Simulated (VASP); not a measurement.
These are PBEsol GGA, VASP's PBE PAW potentials (set 64) (plane waves; VASP) values and carry that method's errors. For the alloy's cell: Numerical set-up: 520 eV cut-off, 10×10×3 Γ-centred mesh, tetrahedra with Blöchl corrections, potentials Ga_d N Al.

| end member | E (eV/atom) | V (Å³/atom) | gap (eV) |
|---|---|---|---|
| AlN (zinc blende) | -7.8057 | 10.49 | 3.18 (indirect, Γ–X) |
| GaN (zinc blende) | -6.5613 | 11.36 | 1.73 (direct, Γ) |

An ordered cell with a fraction 0.75 of the second end member relaxes to

```yaml
crystal:
  lattice:
    - [0.00000, 2.23351, 2.23351]
    - [2.23351, 0.00000, 2.23351]
    - [8.93299, 8.93299, 0.00106]
  atoms:
    - { symbol: Ga, position: [0.00342, 0.00342, 0.99744] }
    - { symbol: Ga, position: [0.99976, 0.99976, 0.25018] }
    - { symbol: Ga, position: [0.99693, 0.99693, 0.50230] }
    - { symbol: N, position: [0.25124, 0.25124, 0.06157] }
    - { symbol: N, position: [0.24832, 0.24832, 0.31376] }
    - { symbol: N, position: [0.24401, 0.24401, 0.56699] }
    - { symbol: N, position: [0.25658, 0.25658, 0.80756] }
    - { symbol: Al, position: [0.99974, 0.99974, 0.75020] }
```

**Question.** Estimate the mixing energy, the deviation from a linear volume and the gap.

**Answer.** Its energy is -6.8687 eV/atom, so the mixing energy is 4 meV/atom. The volume of 11.14 Å³/atom lies +0.0 % from the linear mean. The gap is 2.13 eV, direct at Γ, against a linear mean of 2.10 eV. That mean mixes AlN's indirect gap with GaN's direct one, so the difference is no measure of bowing; for that, AlN's direct gap at Γ (4.08 eV) is the one to use.
